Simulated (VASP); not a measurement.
```
CELL_PARAMETERS angstrom
      0.00000     3.19953     3.19953
      3.19953     0.00000     3.19953
      3.19953     3.19953     0.00000
ATOMIC_POSITIONS crystal
  Ca 0.00000 0.00000 0.00000
  Te 0.50000 0.50000 0.50000
```

Method: PBE GGA, VASP's PBE PAW potentials (set 64) (plane waves; VASP 6.6.1). Numerical set-up: 520 eV cut-off, 8×8×8 Γ-centred mesh, tetrahedra with Blöchl corrections, potentials Ca_sv Te.

Unless said otherwise, spin-orbit coupling is left out, though it shifts the bands of the heavy elements here.

**Question.** Tabulate the total density of states (states/eV per cell) against energy (eV; zero at the valence-band maximum or, without a gap, the Fermi level).

**Answer.** 
```
E (eV) | DOS (states/eV)
    -9.91 | ############ 2.12
    -9.48 |  0.00
    -9.16 |  0.00
    -8.74 |  0.00
    -8.42 |  0.00
    -7.99 |  0.00
    -7.57 |  0.00
    -7.25 |  0.00
    -6.82 |  0.00
    -6.50 |  0.00
    -6.08 |  0.00
    -5.76 |  0.00
    -5.33 |  0.00
    -4.91 |  0.00
    -4.59 |  0.00
    -4.16 |  0.00
    -3.85 |  0.00
    -3.42 |  0.00
    -3.00 | ##### 0.91
    -2.68 | #################### 3.50
    -2.25 | ### 0.55
    -1.93 | ########## 1.80
    -1.51 | ############ 2.21
    -1.08 | ############################## 5.35
    -0.76 | ######### 1.52
    -0.34 | ## 0.44
    -0.02 |  0.01
     0.41 |  0.00
     0.83 |  0.00
     1.15 |  0.00
     1.58 |  0.01
     1.89 | # 0.24
     2.32 | ### 0.58
     2.64 | ##### 0.90
     3.06 | ########## 1.72
     3.49 | ################ 2.77
     3.81 | ################## 3.20
     4.23 | ############################# 5.14
     4.55 | ############### 2.59
     4.98 |  0.01
```
Within 2 eV below the valence-band maximum the largest weight inside VASP's projection spheres is Te p.

The compound is CaTe in the rock salt structure. It was relaxed first.
